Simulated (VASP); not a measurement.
Input of a VASP 6.6.1 run:

File INCAR:

```
SYSTEM = GeH2C
ALGO = Normal ; DIPOL = 0.5 0.5 0.385
EDIFF = 1E-6 ; ENCUT = 520
GGA = PE ; IDIPOL = 3
ISIF = 2 ; ISMEAR = 0
IVDW = 12 ; LASPH = .TRUE.
LCHARG = .FALSE. ; LDIPOL = .TRUE.
LREAL = .FALSE. ; LWAVE = .FALSE.
NBANDS = 30 ; NELM = 60
PREC = Accurate ; SIGMA = 0.05
```

The input KPOINTS:

```
k-points
0
G
  9 9 1
  0 0 0
```

File POSCAR:

```
GeH2C
1.0
    3.2525142890      0.0000000000      0.0000000000
   -1.6262571445      2.8167600005      0.0000000000
    0.0000000000      0.0000000000     24.0243773184
C Ge H
2 2 4
Direct
    0.3333333333      0.6666666667      0.2772449295
    0.3333333333      1.6666666667      0.5274986023
    0.6666666667      0.3333333333      0.2516889413
    0.6666666667      1.3333333333      0.5019426140
    0.3333333333      0.6666666667      0.3230963515
    0.6666666667      0.3333333333      0.1873097454
    0.3333333333      1.6666666667      0.5733500243
    0.6666666667      1.3333333333      0.4375634182
```

Potentials or basis: VASP PAW PBE potentials, release 64 (C, Ge_d, H).

The run is started by

```console
$ cat potpaw_PBE.64/C/POTCAR potpaw_PBE.64/Ge_d/POTCAR potpaw_PBE.64/H/POTCAR > POTCAR
$ mpirun -np 1 vasp_std > vasp.out
```

(1) Estimate the largest force.

(2) Estimate the dispersion energy per atom.

(3) Predict the band gap on the k mesh.

Results:

(1) 0.047 eV/Å.

(2) -0.087 eV.

(3) 1.98 eV, direct.

Time and hardware: the PBE+D3(BJ) single point behind this (8 atoms in its input) took 54 s on one MPI rank of Intel Xeon 6975P-C (Granite Rapids). The host was shared with other jobs.
